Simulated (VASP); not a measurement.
Level of theory: rev-vdW-DF2, VASP's PBE PAW potentials (set 64) (plane waves; VASP).

VASP input:

KPOINTS:
```
k-points along high-symmetry lines
15
Line-mode
Reciprocal
  0.000000   0.000000   0.000000 ! GAMMA
  0.500000   0.000000   0.500000 ! X

  0.500000   0.000000   0.500000 ! X
  0.625000   0.250000   0.625000 ! U

  0.375000   0.375000   0.750000 ! K
  0.000000   0.000000   0.000000 ! GAMMA

  0.000000   0.000000   0.000000 ! GAMMA
  0.500000   0.500000   0.500000 ! L

  0.500000   0.500000   0.500000 ! L
  0.500000   0.250000   0.750000 ! W

  0.500000   0.250000   0.750000 ! W
  0.500000   0.000000   0.500000 ! X
```

File POSCAR:
```
Na2S
1
    0.0000000000     3.2613232805     3.2613232805
    3.2613232805     0.0000000000     3.2613232805
    3.2613232805     3.2613232805     0.0000000000
Na S
2 1
Direct
  0.2500000000   0.2500000000   0.2500000000
  0.7500000000   0.7500000000   0.7500000000
  0.0000000000   0.0000000000   0.0000000000
```

INCAR:
```
SYSTEM=Na2S
PREC=Accurate; ENCUT=520; LREAL=.FALSE.
LASPH=.TRUE.; ICHARG=11
EDIFF=1E-7; NELM=100; ALGO=Normal
ISMEAR=0; SIGMA=0.05
GGA=MK; LUSE_VDW=.TRUE.; AGGAC=0.0
PARAM1=0.1234568; PARAM2=0.7114; ZAB_VDW=-1.8867
LWAVE=.FALSE.; LCHARG=.FALSE.; LORBIT=11
```

POTCAR, in this order: Na_pv S (PBE.64 set). Program: vasp_std. Read from the step before: CHGCAR.

Question: What will the output report for the number of irreducible k-points (NKPTS), largest plane-wave count, number of space-group operations, FFT grid (NGX, NGY, NGZ)?

Answer: 
```json
{
 "number of irreducible k-points (NKPTS)": "90",
 "largest_plane_wave_count": "1893",
 "number_of_space_group_operations": "48",
 "FFT grid (NGX, NGY, NGZ)": "36 × 36 × 36"
}
```

The compound is Na2S in the antifluorite structure. It was relaxed first.
